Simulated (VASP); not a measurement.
Level of theory: PBE GGA, VASP's PBE PAW potentials (set 64) (plane waves; VASP).

A VASP calculation is set up with these files.

File KPOINTS:
```
Automatic mesh
0
G
10 10 6
```

File POSCAR:
```
MnSb
1
    2.0397070430    -3.5328763102     0.0000000000
    2.0397070430     3.5328763102     0.0000000000
   -0.0000000000     0.0000000000     5.5961433083
Mn Sb
2 2
Direct
  0.0000000000   1.0000000000   0.5000000000
  0.0000000000   1.0000000000   0.0000000000
  0.3333330000   0.6666670000   0.2500000000
  0.6666670000   0.3333330000   0.7500000000
```

**INCAR**
```
SYSTEM=MnSb
PREC=Accurate; ENCUT=400; LREAL=.False.
LASPH=.True.
EDIFF=1E-7; NELM=100; ALGO=Normal
LMAXMIX=4
ISMEAR=-5
GGA=PE
MAGMOM=2*3.2 2*-0.1
ISPIN=2
ISIF=2
LWAVE=.False.; LCHARG=.True.; LORBIT=11
NEDOS=601
LEFG=.True.
```

POTCAR, in this order: Mn_pv Sb (PBE.64 set). Program: vasp_std.

Output of the run:

**OSZICAR**
```
       N       E                     dE             d eps       ncg     rms          rms(c)
DAV:   1     0.270874211778E+03    0.27087E+03   -0.16922E+04  6528   0.119E+03
DAV:   2    -0.134206202127E+02   -0.28429E+03   -0.27479E+03  5830   0.355E+02
DAV:   3    -0.278757135348E+02   -0.14455E+02   -0.14058E+02  6842   0.876E+01
DAV:   4    -0.281783805226E+02   -0.30267E+00   -0.30115E+00  6171   0.124E+01
DAV:   5    -0.281846681265E+02   -0.62876E-02   -0.62660E-02  6603   0.210E+00    0.149E+01
DAV:   6    -0.296407982529E+02   -0.14561E+01   -0.35787E+01  6089   0.577E+01    0.200E+01
DAV:   7    -0.262675107673E+02    0.33733E+01   -0.14400E+01  5847   0.405E+01    0.610E+00
DAV:   8    -0.263704989539E+02   -0.10299E+00   -0.79390E-01  5874   0.478E+00    0.289E+00
DAV:   9    -0.263665057829E+02    0.39932E-02   -0.20317E-01  6058   0.366E+00    0.124E+00
DAV:  10    -0.263693139242E+02   -0.28081E-02   -0.16271E-02  5988   0.857E-01    0.764E-01
DAV:  11    -0.263697387236E+02   -0.42480E-03   -0.17696E-03  6467   0.349E-01    0.400E-01
DAV:  12    -0.263700205045E+02   -0.28178E-03   -0.11292E-03  6414   0.290E-01    0.159E-01
DAV:  13    -0.263701082495E+02   -0.87745E-04   -0.13593E-04  6055   0.852E-02    0.101E-01
DAV:  14    -0.263701151342E+02   -0.68847E-05   -0.62402E-05  6114   0.587E-02    0.346E-02
DAV:  15    -0.263701170521E+02   -0.19178E-05   -0.33694E-06  5935   0.174E-02    0.150E-02
DAV:  16    -0.263701175266E+02   -0.47449E-06   -0.87720E-07  6421   0.672E-03    0.257E-03
DAV:  17    -0.263701153023E+02    0.22243E-05   -0.13174E-07  3177   0.322E-03    0.180E-03
DAV:  18    -0.263701144329E+02    0.86937E-06   -0.35431E-08  2857   0.133E-03    0.102E-03
DAV:  19    -0.263701149216E+02   -0.48868E-06   -0.84713E-09  2841   0.793E-04    0.253E-04
DAV:  20    -0.263701151444E+02   -0.22280E-06   -0.11619E-09  2839   0.265E-04    0.126E-04
DAV:  21    -0.263701151591E+02   -0.14653E-07   -0.20346E-10  2839   0.114E-04
   1 F= -.26370115E+02 E0= -.26370115E+02  d E =0.000000E+00  mag=     6.3404
```

File OUTCAR:
```
------------------------ aborting loop because EDIFF is reached ----------------------------------------
  FORCE on cell =-STRESS in cart. coord.  units (eV):
  Direction    XX          YY          ZZ          XY          YZ          ZX
  --------------------------------------------------------------------------------------
  Total        0.0368374      0.0368374     -0.1107063      0.0000000     -0.0000000      0.0000000
  in kB        0.7317869      0.7317869     -2.1992154      0.0000000     -0.0000000      0.0000000
  external PRESSURE =      -0.2452138 kB  Pullay stress =       0.0000000 kB
  volume of cell :       80.65
      direct lattice vectors                 reciprocal lattice vectors
     2.039707043 -3.532876310  0.000000000     0.245133242 -0.141527740  0.000000000
     2.039707043  3.532876310  0.000000000     0.245133242  0.141527740  0.000000000
     0.000000000  0.000000000  5.596143308     0.000000000  0.000000000  0.178694495
 POSITION                                       TOTAL-FORCE (eV/Angst)
 -----------------------------------------------------------------------------------
      0.00000      0.00000      2.79807        -0.000000     -0.000000      0.000000
      0.00000      0.00000      0.00000        -0.000000     -0.000000      0.000000
      2.03971      1.17763      1.39904         0.000000     -0.000000     -0.000000
      2.03971     -1.17763      4.19711        -0.000000      0.000000      0.000000
 -----------------------------------------------------------------------------------
    total drift:                                0.000000      0.000000      0.000000
  FREE ENERGIE OF THE ION-ELECTRON SYSTEM (eV)
  ---------------------------------------------------
  free  energy   TOTEN  =       -26.3701151591 eV

  energy  without entropy=      -26.3701151591  energy(sigma->0) =      -26.37011516

 total charge

# of ion       s       p       d       tot
------------------------------------------
    1        0.285   6.235   5.076  11.597
    2        0.285   6.235   5.076  11.597
    3        1.132   1.291   0.050   2.473
    4        1.132   1.291   0.050   2.473
--------------------------------------------------
tot          2.835  15.052  10.253  28.139

 magnetization (x)

# of ion       s       p       d       tot
------------------------------------------
    1        0.033   0.028   3.147   3.209
    2        0.033   0.028   3.147   3.209
    3        0.004  -0.133   0.007  -0.122
    4        0.004  -0.133   0.007  -0.122
--------------------------------------------------
tot          0.076  -0.209   6.307   6.174

 Electric field gradients after diagonalization (V/A^2)
 (convention: |V_zz| > |V_xx| > |V_yy|)
----------------------------------------------------------------------
 ion       V_xx      V_yy      V_zz     asymmetry (V_yy - V_xx)/ V_zz
----------------------------------------------------------------------
   1      25.267    25.258   -50.525       0.000
   2      25.267    25.258   -50.525       0.000
   3     -24.361   -24.361    48.722       0.000
   4     -24.361   -24.361    48.722       0.000
```
(Selected blocks of OUTCAR.)

OUTCAR:
```
 val. band max:        8.7805906586   @ k =   0.4000  -0.0000   0.5000

 cond. band min:       8.4063612863   @ k =   0.3000   0.0000   0.1667


 Fermi energy:         8.4650559101

 spin component 1

 k-point     1 :       0.0000    0.0000    0.0000
  band No.  band energies     occupation
      1     -41.3908      1.00000
      2     -41.3908      1.00000
      3     -41.3802      1.00000
      4     -41.3802      1.00000
      5     -41.1217      1.00000
      6     -41.0078      1.00000
      7      -3.5179      1.00000
      8      -0.1361      1.00000
      9       2.5646      1.00000
     10       4.4117      1.00000
     11       4.4117      1.00000
     12       5.1781      1.00000
     13       5.4988      1.00000
     14       5.4988      1.00000
     15       5.8627      1.00000
     16       5.8627      1.00000
     17       6.7406      1.00000
     18       6.7406      1.00000
     19       8.2742      1.00000
     20       8.9605     -0.22154
     21       8.9606      0.00000
     22      10.9387      0.00000
     23      10.9387      0.00000
     24      11.3709      0.00000
     25      11.4984      0.00000

 k-point     2 :       0.1000   -0.0000    0.0000
  band No.  band energies     occupation
      1     -41.3910      1.00000
      2     -41.3908      1.00000
      3     -41.3802      1.00000
      4     -41.3802      1.00000
      5     -41.1216      1.00000
      6     -41.0080      1.00000
      7      -3.4055      1.00000
      8      -0.1438      1.00000
      9       2.6953      1.00000
     10       4.4196      1.00000
     11       4.4467      1.00000
     12       5.1456      1.00000
     13       5.4346      1.00000
     14       5.4587      1.00000
     15       5.7930      1.00000
     16       5.8902      1.00000
     17       6.7197      1.00000
     18       6.7399      1.00000
     19       8.1544      1.00000
     20       8.2374      0.93212
     21       8.6139      0.18146
...
```

For a metal the tetrahedron method with Blöchl corrections gives inexact stress and forces. Unless said otherwise, spin-orbit coupling is left out, though it shifts the bands of the heavy elements here.

The compound is MnSb in the NiAs type structure. It was relaxed first, which changed the volume by -6 %.
